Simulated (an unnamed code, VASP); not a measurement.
# BiCl in VASP and in the unnamed code

```
Bi Cl
1.0
     0.00000    3.09456    3.09456
     3.09456    0.00000    3.09456
     3.09456    3.09456    0.00000
Bi Cl
1 1
Direct
  0.00000 0.00000 0.00000
  0.50000 0.50000 0.50000
```

The cell was built by a generator and needn't be a form met in nature.

Alike in both runs: task relaxation of cell and atoms; functional r2SCAN; k mesh 5 × 5 × 5; occupations methfessel-paxton of order 1, width 0.005 eV; no spin polarisation.

```csv
,VASP,unnamed code
version,VASP 6.6.1,unnamed code
potentials or method,"VASP PAW PBE potentials, release 64 (Bi_d, Cl)",PAW plane waves
plane-wave cutoff (eV),600,500
valence electrons in the cell,22,22
```

The unnamed code gave:

| Property | Result |
| --- | --- |
| gap on the k mesh at the Fermi level, each at its own relaxed structure (eV) | none |
| relaxed volume (Å³/atom) | 30.01 |
| relaxed cell length with the largest relative difference (Å) | 4.395 |

Task: Estimate VASP's values.

Result: gap on the k mesh at the Fermi level, each at its own relaxed structure (eV): none; relaxed volume (Å³/atom): 30.02; relaxed cell length with the largest relative difference (Å): 4.395.

A gap of «none» marks a metal or a gap that the smearing closes.

Caveats: the PAW data sets were made with another functional, which shifts forces and pressure a little (VASP); spin-orbit coupling is left out, which moves the levels of the heavy elements.
